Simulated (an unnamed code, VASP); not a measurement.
**Te2W in VASP and in the unnamed code**

Contents of INCAR:

```
PREC     = Accurate       # precision mode
ENCUT    = 520            # plane-wave cutoff, eV
EDIFF    = 1E-7           # SCF threshold, eV
ISMEAR   = 0              # smearing method
SIGMA    = 0.04           # smearing width, eV
LREAL    = F              # projectors in reciprocal space
LASPH    = T              # aspherical terms in the spheres
NELM     = 100            # most SCF steps
ALGO     = Normal         # electronic algorithm
ISIF     = 2              # what is computed and relaxed
LWAVE    = F              # write WAVECAR
LCHARG   = T              # write CHGCAR
LDIPOL   = T            
IDIPOL   = 3            
DIPOL    = 0.5 0.5 0.372
GGA      = PS             # functional
IVDW     = 13             # dispersion correction
LELF     = T              # ELF
LVHAR    = T            
LVACPOTAV= T            
NBANDS   = 20             # bands
```

Contents of KPOINTS:

```
regular mesh
0
Gamma
  12 12 1
```

File POSCAR:

```
Te2W
1.0
    3.4112733953      0.0000000000      0.0000000000
   -1.7056366976      2.9542494195      0.0000000000
    0.0000000000      0.0000000000     25.3200000000
Te W
2 1
Direct
    0.6666666667      0.3333333333      0.2995637127
    0.6666666667      0.3333333333      0.4450076796
    0.3333333333      0.6666666667      0.3722444570
```

Input for the unnamed code:

```yaml
crystal:
  lattice:
    - [3.4112733953, 0.0, 0.0]
    - [-1.7056366976, 2.9542494195, 0.0]
    - [0.0, 0.0, 25.32]
  atoms:
    - { symbol: Te, position: [0.6666666667, 0.3333333333, 0.2995637127] }
    - { symbol: W, position: [0.3333333333, 0.6666666667, 0.372244457] }
    - { symbol: Te, position: [0.6666666667, 0.3333333333, 0.4450076796] }
basis:
  ecutwfc: 420
kpoints:
  mp_grid: { grid: [12, 12, 1] }
hamiltonian:
  xc: pbesol
  dispersion: d4
  pseudopotentials: { kind: paw, paw: { folder: soft_1 } }
scf:
  occupations: { method: gaussian, width: 0.04 }
  n_extra_bands: 7
  max_iter: 160
output:
  forces: true
  eigenvalues: true
efield:
  axis: 3
  dipole_correction: true
```

Alike in both runs: task single point; functional PBEsol; dispersion D4; k mesh 12 × 12 × 1; occupations gaussian, width 0.04 eV; no spin polarisation.

```csv
,VASP,unnamed code
version,VASP 6.6.1,unnamed code
potentials or method,"VASP PAW PBE potentials, release 64 (Te, W_sv)","scalar-relativistic, plane waves, PAW"
plane-wave cutoff (eV),520,420
valence electrons in the cell,26,46
```

```tsv
	VASP	unnamed code	unnamed code less VASP
gap on the k mesh at the Fermi level (eV)	1.27	1.27	-0.004
least direct gap on the mesh (eV)	1.51	1.51	+0.005
rms of the force components (eV/Å)	0.025	0.012	-0.0129
```

The two sets of potentials don't hold the same shells in valence. The unnamed code warned: «pseudo_functional_mismatch».

Caveats: the PAW data sets were made with another functional, which shifts forces and pressure a little (VASP); spin-orbit coupling is left out, which moves the levels of the heavy elements. As with any semilocal functional, this PBEsol gap is likely too small.

Run times:

|  | VASP | unnamed code |
| --- | --- | --- |
| wall time | not given | 5.9 s |
| run on | 1 core | 2 threads |
| processor | Intel Xeon Platinum 8559C (Emerald Rapids) | Intel Xeon 6975P-C (Granite Rapids) |
| launch command | `mpirun -np 1 vasp_std > vasp.out` | `dft run input.yaml --threads 2 --pin off --max-ram 5120MiB --backend cpu --events-out ev --progress --plain --runs-dir out` |

Each time is that of a single run on a shared host, so it is rough. A time includes anything else that the run computed. The unnamed code was a development build. These times show the scale of the cost.
